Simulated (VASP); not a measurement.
```
CELL_PARAMETERS angstrom
      3.26421    -2.05747     0.00000
      3.26421     2.05747     0.00000
      0.00000     0.00000     8.40240
ATOMIC_POSITIONS crystal
  Cl 0.85842 0.12651 0.61199
  Cl 0.12365 0.88668 0.40710
  Cl 0.62772 0.37906 0.09333
  Cl 0.39021 0.60775 0.88758
```

Method: revPBE GGA, VASP's PBE PAW potentials (set 64) (plane waves; VASP). Numerical set-up: 300 eV cut-off, 5×5×2 Γ-centred mesh, Gaussian smearing of 0.010 eV, potentials Cl.

At this cut-off the stress carries a Pulay error, which pulls relaxed volumes low. Energy and stress use the plane-wave basis of the starting cell.

The ions, cell shape and volume are relaxed. What does this cell relax into?

```
CELL_PARAMETERS angstrom
      3.42951    -2.16446    -0.00048
      3.42944     2.16448     0.00038
     -0.00016    -0.00041     8.76018
ATOMIC_POSITIONS crystal
  Cl 0.89153 0.10757 0.60316
  Cl 0.09667 0.90255 0.39760
  Cl 0.60921 0.39275 0.10236
  Cl 0.40259 0.59713 0.89688
```
Space group Cmc2_1 (36), at a tolerance of 0.03 Å. The undisplaced crystal has space group 64; the small departure from it is probably left over from the displaced start, not a real lowering of symmetry.

How do energy and volume change from the first to the last step?

The energy (σ→0) changes by -29.9 meV/atom and the volume by +15.2 %, in 44 ionic steps, of which the first 25 are listed.

```tsv
step	E(σ→0) (eV)	max force (eV/Å)	pressure (GPa)	volume (Å³)
1	-6.4349	0.628	2.41	112.86
2	-6.4469	1.115	-0.59	119.92
3	-6.4722	0.478	0.67	116.58
4	-6.5115	0.389	0.47	120.82
5	-6.5396	0.338	0.14	129.36
6	-6.5294	0.556	-0.52	132.67
7	-6.5434	0.064	-0.10	130.49
8	-6.5448	0.060	-0.04	130.06
9	-6.5469	0.112	0.14	128.79
10	-6.5476	0.062	0.05	128.82
11	-6.5477	0.102	0.00	128.83
12	-6.5482	0.111	0.01	128.85
13	-6.5493	0.142	0.03	128.91
14	-6.5502	0.061	0.07	128.97
15	-6.5506	0.072	0.12	129.03
16	-6.5506	0.090	0.13	129.05
17	-6.5511	0.083	0.08	129.30
18	-6.5518	0.127	-0.07	130.05
19	-6.5523	0.089	-0.07	130.19
20	-6.5530	0.050	-0.06	130.63
21	-6.5530	0.059	-0.05	130.67
22	-6.5532	0.062	-0.04	130.70
23	-6.5535	0.071	0.01	130.82
24	-6.5537	0.044	-0.04	130.87
25	-6.5538	0.042	-0.11	130.94
```

The structure comes from a computed database's Cl2 entry; how it stands against other phases isn't given here. In the starting cell atoms are displaced from their ideal sites. This run relaxes it. No dispersion correction is used, and revPBE alone binds the molecules of solid chlorine too weakly, so the crystal swells and the relaxed volume is too large. The run is one of a series of settings (EDIFFG = -0.01, IBRION = 2, ISIF = 3, NSW = 50 against the base run), some of them coarse on purpose.
